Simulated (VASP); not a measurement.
OSZICAR of a VASP run on WSe₂ (2H layered):

File OSZICAR:
```
       N       E                     dE             d eps       ncg     rms          rms(c)
DAV:   1     0.513636898087E+03    0.51364E+03   -0.27996E+04  1368   0.165E+03
DAV:   2    -0.148705206423E+02   -0.52851E+03   -0.51847E+03  1440   0.449E+02
DAV:   3    -0.483171119567E+02   -0.33447E+02   -0.32212E+02  1540   0.986E+01
DAV:   4    -0.491581075840E+02   -0.84100E+00   -0.83752E+00  1503   0.153E+01
DAV:   5    -0.491751803610E+02   -0.17073E-01   -0.17062E-01  1507   0.201E+00    0.371E+01
DAV:   6    -0.478807914840E+02    0.12944E+01   -0.52970E+00  1531   0.140E+01    0.151E+01
DAV:   7    -0.476766691875E+02    0.20412E+00   -0.29859E+00  1482   0.726E+00    0.528E+00
DAV:   8    -0.475400110806E+02    0.13666E+00   -0.66545E-01  1509   0.448E+00    0.137E+00
DAV:   9    -0.475407459457E+02   -0.73487E-03   -0.52007E-02  1575   0.111E+00    0.786E-01
DAV:  10    -0.475384772247E+02    0.22687E-02   -0.16227E-02  1542   0.816E-01    0.143E-01
DAV:  11    -0.475384454398E+02    0.31785E-04   -0.96273E-04  1517   0.184E-01    0.720E-02
DAV:  12    -0.475384310532E+02    0.14387E-04   -0.73445E-05  1498   0.471E-02    0.352E-02
DAV:  13    -0.475384310366E+02    0.16636E-07   -0.13556E-05  1383   0.202E-02    0.202E-03
DAV:  14    -0.475384310485E+02   -0.11874E-07   -0.68653E-07   928   0.528E-03
   1 F= -.35354223E+02 E0= -.35354223E+02  d E =-.353542E+02
```

Task: Which electronic solver shows in the log?

Result: It is blocked Davidson (ALGO = Normal, or the opening steps of other solvers). The INCAR had ALGO = Normal.

Task: Can the final energy be trusted as converged?

Result: The calculation finished and met its thresholds. It stopped with EDIFF = 1E-6, NELM = 100, NSW = 40 and EDIFFG = -0.02 after 1 ionic step (LDA (Ceperley-Alder, Perdew-Zunger), plane waves, VASP's LDA PAW potentials (set 64)).

The compound is WSe2 in the 2H layered structure. This run is itself a relaxation under an external pressure of 20 GPa (PSTRESS = 200), so the F and E0 of the last line are enthalpies: they include the pressure times volume term, which the energies of the electronic steps above leave out.
